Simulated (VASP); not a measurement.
All values below come from HSE06 screened hybrid, VASP's PBE PAW potentials (set 64) (plane waves; VASP 6.6.1).

The input files of a VASP run:

### INCAR
```
LASPH  =  .True.   ! aspherical one-centre terms
NUPDOWN  =  3
LORBIT  =  10
PREC  =  Normal
MAGMOM  =  63*0.0476
ISMEAR  =  0   ! Gaussian
HFSCREEN  =  0.2   ! 1/Angstrom
SYSTEM  =  B31N31Si
LREAL  =  Auto   ! projection in real space or not
ISYM  =  0
EDIFF  =  1E-5   ! SCF stop (eV)
NELMIN  =  4
LCHARG  =  .False.
LWAVE  =  .False.
LHFCALC  =  .True.
NELECT  =  253.0
ISPIN  =  2   ! spin-polarised
GGA  =  PE
ISIF  =  0
ENCUT  =  400   ! plane-wave cut-off (eV)
PRECFOCK  =  Fast
SIGMA  =  0.05
NELM  =  50   ! most electronic steps
AEXX  =  0.25
ALGO  =  Normal   ! blocked Davidson
```

**POSCAR**
```
B31N31Si
1
    7.2488848260     0.0000000000     0.0000000000
    0.0000000000     7.2488848260     0.0000000000
    0.0000000000     0.0000000000     7.2488848260
B N Si
31 31 1
Direct
  0.5018961727   0.0050473164   0.0054308011
  0.7564630543   0.2488236064   0.9996644320
  0.7564858351   0.9992581479   0.2492166426
  0.0027500801   0.0023082366   0.0027229895
  0.2554359723   0.2515554085   0.0054247757
  0.4991535799   0.5061207446   0.9996720233
  0.7536475396   0.7519519329   0.9993658786
  0.2554432800   0.0050522327   0.2519370630
  0.7557009656   0.5053423718   0.2342645658
  0.4991874576   0.9992563157   0.5064899865
  0.7557195018   0.2338893476   0.5057429237
  0.7536840642   0.9989395379   0.7523608668
  0.0023158123   0.5032655513   0.9993750108
  0.2527042213   0.7523835149   0.0027483866
  0.0031053890   0.2501256583   0.2505348231
  0.2496283777   0.5061322200   0.2492147550
  0.5005035661   0.7527359121   0.2505230923
  0.0023379651   0.9989253452   0.5036879116
  0.2495906239   0.2488766990   0.5064850512
  0.4842108714   0.5053740035   0.5057623217
  0.7501602840   0.7473474328   0.5002422523
  0.2527236455   0.0023633539   0.7527968328
  0.5005159978   0.2501615241   0.7531275949
  0.7501420496   0.4997984022   0.7477598740
  0.0002039470   0.7498448184   0.2488942354
  0.9977165653   0.4998044273   0.5002303730
  0.2492890798   0.7519859177   0.5037246404
  0.0002315947   0.2485032045   0.7502761106
  0.2492822113   0.5033526432   0.7523706464
  0.4988711283   0.7498958853   0.7502829414
  0.9993406449   0.7489844267   0.7494120802
  0.6372158705   0.1252430223   0.1256445847
  0.8814040972   0.3756110278   0.1218390463
  0.8814443799   0.1214259050   0.3760485729
  0.1293151599   0.1272667435   0.1276682578
  0.3756051840   0.3868486570   0.1256624415
  0.6259819320   0.6310235003   0.1218511241
  0.8788487954   0.8748340328   0.1252308379
  0.3756097088   0.1252727989   0.3872368378
  0.8726632595   0.6222873881   0.3736204467
  0.6260167646   0.1214206425   0.6314178384
  0.8726723280   0.3731946787   0.6227123864
  0.8788698335   0.1248206099   0.8752512157
  0.1251890627   0.6284875790   0.1252439724
  0.3776617448   0.8789371430   0.1276750720
  0.1261555564   0.3761941544   0.3765583238
  0.3717756112   0.6310852342   0.3760690716
  0.6265780577   0.8757904653   0.3765549774
  0.1252131638   0.1248347242   0.6288546465
  0.3717734431   0.3756682736   0.6314353473
  0.6235407310   0.6223369094   0.6227287681
  0.8756701653   0.8734352109   0.6256898816
  0.3776797471   0.1272983705   0.8793199731
  0.6265580810   0.3761793330   0.8761729080
  0.8756450831   0.6252827882   0.8738583637
  0.1259619405   0.8756094466   0.3770767234
  0.1237702115   0.6253260683   0.6256938264
  0.3751956799   0.8748920720   0.6288734856
  0.1259880688   0.3766883786   0.8760288015
  0.3751880669   0.6285332919   0.8752598875
  0.6270552901   0.8756346037   0.8760205304
  0.1267280853   0.8763725930   0.8767498429
  0.5471994183   0.2968342138   0.2972021245
```

### KPOINTS
```
K-points
0
Gamma
 1 1 1
```

POTCAR, in this order: B N Si (PBE.64 set). Program: vasp_gam. Read from the step before: WAVECAR.

The run wrote:

### OUTCAR
```
 ion  position               nearest neighbor table
   1  0.502  0.005  0.005-  53 1.56  45 1.56  32 1.58  61 1.61
   2  0.756  0.249  1.000-  32 1.54  43 1.55  33 1.57  54 1.59  63 2.66
   3  0.756  0.999  0.249-  32 1.54  38 1.55  34 1.57  48 1.59  63 2.66
   4  0.003  0.002  0.003-  43 1.56  38 1.56  62 1.57  35 1.58
   5  0.255  0.252  0.005-  53 1.56  35 1.56  36 1.57  59 1.61
   6  0.499  0.506  1.000-  36 1.54  60 1.55  37 1.57  54 1.59  63 2.66
   7  0.754  0.752  0.999-  37 1.55  61 1.56  38 1.57  55 1.57
   8  0.255  0.005  0.252-  45 1.56  35 1.56  39 1.57  56 1.61
   9  0.756  0.505  0.234-  37 1.54  33 1.54  40 1.57  63 2.19
  10  0.499  0.999  0.506-  39 1.54  58 1.55  41 1.57  48 1.59  63 2.66
  11  0.756  0.234  0.506-  41 1.54  34 1.54  42 1.57  63 2.19
  12  0.754  0.999  0.752-  41 1.55  61 1.56  43 1.57  52 1.57
  13  0.002  0.503  0.999-  33 1.55  59 1.56  44 1.57  55 1.57
  14  0.253  0.752  0.003-  60 1.56  44 1.57  62 1.57  45 1.58
  15  0.003  0.250  0.251-  35 1.56  46 1.57  34 1.57  33 1.57
  16  0.250  0.506  0.249-  36 1.54  44 1.55  47 1.57  46 1.59  63 2.66
  17  0.501  0.753  0.251-  45 1.56  48 1.57  37 1.57  47 1.57
  18  0.002  0.999  0.504-  34 1.55  56 1.56  49 1.57  52 1.57
  19  0.250  0.249  0.506-  39 1.54  49 1.55  50 1.57  46 1.59  63 2.66
  20  0.484  0.505  0.506-  50 1.54  47 1.54  51 1.57  63 2.19
  21  0.750  0.747  0.500-  51 1.57  40 1.57  48 1.57  52 1.58
  22  0.253  0.002  0.753-  58 1.56  49 1.57  62 1.57  53 1.58
  23  0.501  0.250  0.753-  53 1.56  54 1.57  50 1.57  41 1.57
  24  0.750  0.500  0.748-  51 1.57  42 1.57  54 1.57  55 1.58
  25  0.000  0.750  0.249-  44 1.55  38 1.55  56 1.59  40 1.59
  26  0.998  0.500  0.500-  42 1.57  40 1.57  46 1.57  57 1.58
  27  0.249  0.752  0.504-  47 1.55  56 1.56  58 1.57  57 1.57
  28  0.000  0.249  0.750-  43 1.55  49 1.55  59 1.59  42 1.59
  29  0.249  0.503  0.752-  50 1.55  59 1.56  60 1.57  57 1.57
  30  0.499  0.750  0.750-  60 1.55  58 1.55  61 1.59  51 1.59
  31  0.999  0.749  0.749-  57 1.56  55 1.56  52 1.56  62 1.60
  32  0.637  0.125  0.126-   2 1.54   3 1.54   1 1.58  63 1.88
  33  0.881  0.376  0.122-   9 1.54  13 1.55   2 1.57  15 1.57
  34  0.881  0.121  0.376-  11 1.54  18 1.55   3 1.57  15 1.57
  35  0.129  0.127  0.128-  15 1.56   8 1.56   5 1.56   4 1.58
  36  0.376  0.387  0.126-   6 1.54  16 1.54   5 1.57  63 1.88
  37  0.626  0.631  0.122-   9 1.54   7 1.55   6 1.57  17 1.57
  38  0.879  0.875  0.125-  25 1.55   3 1.55   4 1.56   7 1.57
  39  0.376  0.125  0.387-  10 1.54  19 1.54   8 1.57  63 1.88
...
```

File OSZICAR:
```
       N       E                     dE             d eps       ncg     rms          rms(c)
DAV:   1    -0.618741919662E+03   -0.61874E+03   -0.77475E+00   640   0.829E+00    0.355E+00
DAV:   2    -0.618779196055E+03   -0.37276E-01   -0.12797E-01   720   0.871E-01    0.251E+00
DAV:   3    -0.618760384864E+03    0.18811E-01   -0.11838E-02   752   0.293E-01    0.145E+00
DAV:   4    -0.618755306384E+03    0.50785E-02   -0.64669E-03   728   0.193E-01    0.825E-01
DAV:   5    -0.618754040209E+03    0.12662E-02   -0.12495E-03   736   0.901E-02    0.464E-01
DAV:   6    -0.618753624462E+03    0.41575E-03   -0.28138E-04   712   0.483E-02    0.257E-01
DAV:   7    -0.618753502972E+03    0.12149E-03   -0.89776E-05   728   0.283E-02    0.142E-01
DAV:   8    -0.618753468056E+03    0.34916E-04   -0.19173E-05   448   0.142E-02    0.805E-02
DAV:   9    -0.618753457703E+03    0.10353E-04   -0.70867E-06   424   0.897E-03    0.446E-02
DAV:  10    -0.618753454954E+03    0.27492E-05   -0.17647E-06   408   0.423E-03
   1 F= -.61875345E+03 E0= -.61875345E+03  d E =-.246769E-14  mag=     3.0000
```

### OUTCAR
```
------------------------ aborting loop because EDIFF is reached ----------------------------------------
  volume of cell :      380.90
      direct lattice vectors                 reciprocal lattice vectors
     7.248884826  0.000000000  0.000000000     0.137952254  0.000000000  0.000000000
     0.000000000  7.248884826  0.000000000     0.000000000  0.137952254  0.000000000
     0.000000000  0.000000000  7.248884826     0.000000000  0.000000000  0.137952254
  FREE ENERGIE OF THE ION-ELECTRON SYSTEM (eV)
  ---------------------------------------------------
  free  energy   TOTEN  =      -618.7534549542 eV

  energy  without entropy=     -618.7534549542  energy(sigma->0) =     -618.75345495

  exchange ACFDT corr.  =         0.00000000  see jH, gK, PRB 81, 115126

 total charge

# of ion       s       p       d       tot
------------------------------------------
    1        0.669   1.329   0.000   1.998
    2        0.679   1.361   0.000   2.040
    3        0.679   1.361   0.000   2.040
    4        0.674   1.346   0.000   2.020
    5        0.669   1.329   0.000   1.998
    6        0.679   1.361   0.000   2.040
    7        0.679   1.364   0.000   2.044
    8        0.669   1.329   0.000   1.998
    9        0.682   1.326   0.000   2.008
   10        0.679   1.361   0.000   2.040
   11        0.682   1.326   0.000   2.008
   12        0.679   1.364   0.000   2.044
   13        0.679   1.364   0.000   2.044
   14        0.673   1.346   0.000   2.020
   15        0.674   1.345   0.000   2.019
   16        0.679   1.361   0.000   2.040
   17        0.674   1.345   0.000   2.019
   18        0.679   1.365   0.000   2.044
   19        0.679   1.361   0.000   2.040
   20        0.682   1.326   0.000   2.008
   21        0.673   1.341   0.000   2.014
   22        0.673   1.346   0.000   2.020
   23        0.674   1.345   0.000   2.018
   24        0.673   1.341   0.000   2.014
   25        0.676   1.348   0.000   2.024
   26        0.673   1.341   0.000   2.014
   27        0.679   1.364   0.000   2.044
   28        0.676   1.348   0.000   2.024
   29        0.679   1.364   0.000   2.044
   30        0.676   1.348   0.000   2.024
   31        0.676   1.355   0.000   2.031
   32        1.235   2.710   0.000   3.945
   33        1.234   2.723   0.000   3.957
   34        1.234   2.723   0.000   3.957
   35        1.229   2.726   0.000   3.955
   36        1.235   2.711   0.000   3.945
   37        1.234   2.723   0.000   3.957
   38        1.231   2.737   0.000   3.967
   39        1.235   2.710   0.000   3.945
   40        1.229   2.702   0.000   3.931
   41        1.234   2.723   0.000   3.957
   42        1.229   2.702   0.000   3.931
   43        1.231   2.737   0.000   3.967
   44        1.231   2.737   0.000   3.967
   45        1.229   2.726   0.000   3.956
   46        1.237   2.698   0.000   3.935
   47        1.234   2.723   0.000   3.957
   48        1.237   2.698   0.000   3.935
   49        1.231   2.736   0.000   3.967
   50        1.234   2.723   0.000   3.957
   51        1.229   2.702   0.000   3.931
   52        1.229   2.723   0.000   3.952
   53        1.229   2.726   0.000   3.956
   54        1.237   2.698   0.000   3.935
   55        1.229   2.723   0.000   3.952
   56        1.241   2.695   0.000   3.937
   57        1.229   2.723   0.000   3.952
   58        1.231   2.737   0.000   3.967
   59        1.241   2.695   0.000   3.937
   60        1.231   2.737   0.000   3.967
   61        1.241   2.695   0.000   3.937
   62        1.241   2.701   0.000   3.942
   63        0.711   0.950   0.000   1.661
--------------------------------------------------
tot         59.907 126.984   0.000 186.891

 magnetization (x)

# of ion       s       p       d       tot
------------------------------------------
    1        0.001   0.012   0.000   0.013
    2        0.001   0.006   0.000   0.006
    3        0.001   0.006   0.000   0.006
    4        0.001   0.010   0.000   0.011
    5        0.001   0.012   0.000   0.013
    6        0.001   0.006   0.000   0.006
    7        0.002   0.017   0.000   0.019
    8        0.001   0.012   0.000   0.013
    9        0.033   0.183   0.000   0.216
   10        0.001   0.006   0.000   0.006
   11        0.033   0.183   0.000   0.216
   12        0.002   0.017   0.000   0.019
   13        0.002   0.017   0.000   0.019
   14        0.001   0.010   0.000   0.011
   15       -0.000   0.005   0.000   0.005
   16        0.001   0.006   0.000   0.006
   17       -0.000   0.005   0.000   0.005
   18        0.002   0.017   0.000   0.019
   19        0.001   0.005   0.000   0.006
   20        0.033   0.183   0.000   0.216
   21        0.000   0.008   0.000   0.009
   22        0.001   0.010   0.000   0.011
...
```
(Selected blocks of OUTCAR.)

The cell is charged, with a uniform compensating background. The supercell is sampled at Γ alone, which is coarse: total energies, pressure and levels can be off, energies of defects by several tenths of an eV.

The cell is a supercell with a defect, built from BN (zinc blende): Si_N-vac_B, charge -1. The label names the starting arrangement (Si on an N site beside a B vacancy); in this structure Si sits between the two empty sites, nearer the B site, with three N at 1.88 Å and three B at 2.19 Å. Three unpaired electrons were imposed (NUPDOWN = 3). The lowest empty spin-down level (11.30 eV) lies below the highest filled spin-up level (11.57 eV), so this high-spin state need not be the ground state. The cell's shape comes from a PBE relaxation.
